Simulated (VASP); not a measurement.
Level of theory: PBE GGA, VASP's PBE PAW potentials (set 64) (plane waves; VASP).

Input for VASP

File POSCAR:
```
TlBr
1
    3.9900000000     0.0000000000     0.0000000000
    0.0000000000     3.9900000000     0.0000000000
    0.0000000000     0.0000000000     3.9900000000
Tl Br
1 1
Direct
  0.0000000000   0.0000000000   0.0000000000
  0.5000000000   0.5000000000   0.5000000000
```

INCAR:
```
ISMEAR = 0   ! Gaussian
LASPH = .TRUE.   ! aspherical one-centre terms
GGA = PE   ! PBE
PREC = Accurate
LCHARG = .FALSE.
EDIFF = 1E-6
ALGO = Normal   ! blocked Davidson
SYSTEM = TlBr
ISIF = 2   ! forces and stress, cell fixed
LMAXMIX = 4   ! l cut-off of mixed one-centre charges
ENCUT = 400   ! plane-wave cut-off (eV)
LWAVE = .FALSE.
NELECT = 20.02
NELM = 100   ! most electronic steps
LREAL = .FALSE.
SIGMA = 0.05   ! width (eV)
```

KPOINTS:
```
Automatic mesh
0
Gamma
6 6 6
0 0 0
```

POTCAR, in this order: Tl_d Br (PBE.64 set). Program: vasp_std.

Output

File OUTCAR:
```
 ion  position               nearest neighbor table
   1  0.000  0.000  0.000-   2 3.46   2 3.46   2 3.46   2 3.46   2 3.46   2 3.46   2 3.46   2 3.46
  LATTYP: Found a simple cubic cell.
 ALAT       =     3.9900000000
 Subroutine PRICEL returns:
 Original cell was already a primitive cell.
 Subroutine GETGRP returns: Found 48 space group operations
The static configuration has the point symmetry O_h .
The dynamic configuration has the point symmetry O_h .
 Subroutine INISYM returns: Found 48 space group operations
 Subroutine IBZKPT returns following result:
 Found     20 irreducible k-points:

 Following reciprocal coordinates:
            Coordinates               Weight
  0.000000  0.000000  0.000000      1.000000
  0.166667  0.000000  0.000000      6.000000
  0.333333  0.000000  0.000000      6.000000
  0.500000  0.000000  0.000000      3.000000
  0.166667  0.166667  0.000000     12.000000
  0.333333  0.166667  0.000000     24.000000
  0.500000  0.166667  0.000000     12.000000
  0.333333  0.333333  0.000000     12.000000
  0.500000  0.333333  0.000000     12.000000
  0.500000  0.500000  0.000000      3.000000
  0.166667  0.166667  0.166667      8.000000
  0.333333  0.166667  0.166667     24.000000
  0.500000  0.166667  0.166667     12.000000
  0.333333  0.333333  0.166667     24.000000
  0.500000  0.333333  0.166667     24.000000
  0.500000  0.500000  0.166667      6.000000
  0.333333  0.333333  0.333333      8.000000
  0.500000  0.333333  0.333333     12.000000
  0.500000  0.500000  0.333333      6.000000
  0.500000  0.500000  0.500000      1.000000
   k-points           NKPTS =     20   k-points in BZ     NKDIM =     20   number of bands    NBANDS=     14
   number of dos      NEDOS =    301   number of ions     NIONS =      2
   total plane-waves  NPLWV =  21952
   dimension x,y,z NGX =    28 NGY =   28 NGZ =   28
   dimension x,y,z NGXF=    56 NGYF=   56 NGZF=   56
   ions per type =               1   1
   PREC   = accura    normal or accurate (medium, high low for compatibility)
   ISTART =      0    job   : 0-new  1-cont  2-samecut
   ICHARG =      2    charge: 1-file 2-atom 10-const
   ISPIN  =      1    spin polarized calculation?
   LNONCOLLINEAR =      F non collinear calculations
   LSORBIT =      F    spin-orbit coupling
   INIWAV =      1    electr: 0-lowe 1-rand  2-diag
   ENCUT  =  400.0 eV  29.40 Ry    5.42 a.u.   6.51  6.51  6.51*2*pi/ulx,y,z
   NELM   =    100;   NELMIN=  2; NELMDL= -5     # of ELM steps
   EDIFF  = 0.1E-05   stopping-criterion for ELM
   LREAL  =      F    real-space projection
   NLSPLINE    = F    spline interpolate recip. space projectors
   LMAXMIX     =    4 max onsite mixed and CHGCAR
   VOSKOWN=      0    Vosko Wilk Nusair interpolation
   EDIFFG = 0.1E-04   stopping-criterion for IOM
   NSW    =      0    number of steps for IOM
   NBLOCK =      1;   KBLOCK =      1    inner block; outer block
   IBRION =     -1    ionic relax: 0-MD 1-quasi-New 2-CG
   NFREE  =      0    steps in history (QN), initial steepest desc. (CG)
   ISIF   =      2    stress and relaxation
   ISYM   =      2    0-nonsym 1-usesym 2-fastsym
   TEIN   =    0.0    initial temperature
   TEBEG  =    0.0;   TEEND  =   0.0 temperature during run
   SMASS  =  -3.00    Nose mass-parameter (am)
   PSTRESS=    0.0 pullay stress
   NELECT =      20.0200    total number of electrons
   EFERMI =   0.00;   METHOD = LEGACY
   ISMEAR =     0;   SIGMA  =   0.05  broadening in eV -4-tet -1-fermi 0-gaus
   IALGO  =     38    algorithm
   LDIAG  =      T    sub-space diagonalisation (order eigenvalues)
   IMIX   =      4    mixing-type and parameters
     AMIX     =   0.40;   BMIX     =  1.00
     AMIX_MAG =   1.60;   BMIX_MAG =  1.00
     AMIN     =   0.10
...
```

**OSZICAR**
```
       N       E                     dE             d eps       ncg     rms          rms(c)
DAV:   1     0.812974361792E+02    0.81297E+02   -0.86681E+03   600   0.100E+03
DAV:   2    -0.253275024425E+01   -0.83830E+02   -0.80710E+02   680   0.213E+02
DAV:   3    -0.570677699468E+01   -0.31740E+01   -0.31678E+01   638   0.376E+01
DAV:   4    -0.572308491776E+01   -0.16308E-01   -0.16307E-01   680   0.341E+00
DAV:   5    -0.572325044350E+01   -0.16553E-03   -0.16553E-03   638   0.319E-01    0.293E+00
DAV:   6    -0.547654054838E+01    0.24671E+00   -0.43349E-01   628   0.361E+00    0.170E+00
DAV:   7    -0.545163476158E+01    0.24906E-01   -0.13698E-01   584   0.181E+00    0.877E-01
DAV:   8    -0.545229839778E+01   -0.66364E-03   -0.16790E-02   602   0.960E-01    0.152E-01
DAV:   9    -0.545208100489E+01    0.21739E-03   -0.12384E-03   650   0.215E-01    0.730E-02
DAV:  10    -0.545221268306E+01   -0.13168E-03   -0.32853E-04   572   0.106E-01    0.204E-02
DAV:  11    -0.545220697618E+01    0.57069E-05   -0.43211E-05   608   0.475E-02    0.486E-03
DAV:  12    -0.545220762299E+01   -0.64681E-06   -0.30538E-06   604   0.115E-02
   1 F= -.54522076E+01 E0= -.54520423E+01  d E =-.330595E-03
```

OUTCAR:
```
------------------------ aborting loop because EDIFF is reached ----------------------------------------
  FORCE on cell =-STRESS in cart. coord.  units (eV):
  Direction    XX          YY          ZZ          XY          YZ          ZX
  --------------------------------------------------------------------------------------
  Total        0.5453975      0.5453975      0.5453975     -0.0000000      0.0000000     -0.0000000
  in kB       13.7564074     13.7564074     13.7564074     -0.0000000      0.0000000     -0.0000000
  external PRESSURE =      13.7564074 kB  Pullay stress =       0.0000000 kB
  volume of cell :       63.52
      direct lattice vectors                 reciprocal lattice vectors
     3.990000000  0.000000000  0.000000000     0.250626566  0.000000000  0.000000000
     0.000000000  3.990000000  0.000000000     0.000000000  0.250626566  0.000000000
     0.000000000  0.000000000  3.990000000     0.000000000  0.000000000  0.250626566
  FREE ENERGIE OF THE ION-ELECTRON SYSTEM (eV)
  ---------------------------------------------------
  free  energy   TOTEN  =        -5.4522076230 eV

  energy  without entropy=       -5.4518770276  energy(sigma->0) =       -5.45204233
```
(Selected blocks of OUTCAR.)

**OUTCAR**
```
 val. band max:        4.1712421846   @ k =   0.5000   0.0000   0.0000

 cond. band min:       4.4677318476   @ k =   0.5000   0.5000   0.5000


 Fermi energy:         4.1918487436

 k-point     1 :       0.0000    0.0000    0.0000
  band No.  band energies     occupation
      1     -11.3990      2.00000
      2      -7.7856      2.00000
      3      -7.7856      2.00000
      4      -7.6128      2.00000
      5      -7.6128      2.00000
      6      -7.6128      2.00000
      7      -2.3334      2.00000
      8       1.0225      2.00000
      9       1.0225      2.00000
     10       1.0225      2.00000
     11       9.3229      0.00000
     12       9.3229      0.00000
     13       9.5001      0.00000
     14       9.5001      0.00000

 k-point     2 :       0.1667    0.0000    0.0000
  band No.  band energies     occupation
      1     -11.3440      2.00000
      2      -7.7831      2.00000
      3      -7.7533      2.00000
      4      -7.6276      2.00000
      5      -7.6276      2.00000
      6      -7.6115      2.00000
      7      -2.5550      2.00000
      8       1.1355      2.00000
      9       1.1355      2.00000
     10       1.1752      2.00000
     11       7.4932      0.00000
     12       9.1351      0.00000
     13       9.1351      0.00000
     14       9.4945      0.00000

 k-point     3 :       0.3333    0.0000    0.0000
  band No.  band energies     occupation
      1     -11.2288      2.00000
      2      -7.7781      2.00000
      3      -7.6909      2.00000
      4      -7.6570      2.00000
      5      -7.6570      2.00000
      6      -7.6088      2.00000
      7      -2.9861      2.00000
      8       1.3803      2.00000
      9       1.3803      2.00000
     10       1.7157      2.00000
     11       5.3443      0.00000
     12       8.4180      0.00000
     13       8.4180      0.00000
     14       9.9563      0.00000

 k-point     4 :       0.5000    0.0000    0.0000
  band No.  band energies     occupation
...
```

The cell is charged, with a uniform compensating background. Unless said otherwise, spin-orbit coupling is left out, though it shifts the bands of the heavy elements here.

The compound is TlBr in the CsCl type structure. The cell was not relaxed at this level. The run is one of a series of settings (NELECT = 20.02 against the base run), some of them coarse on purpose.
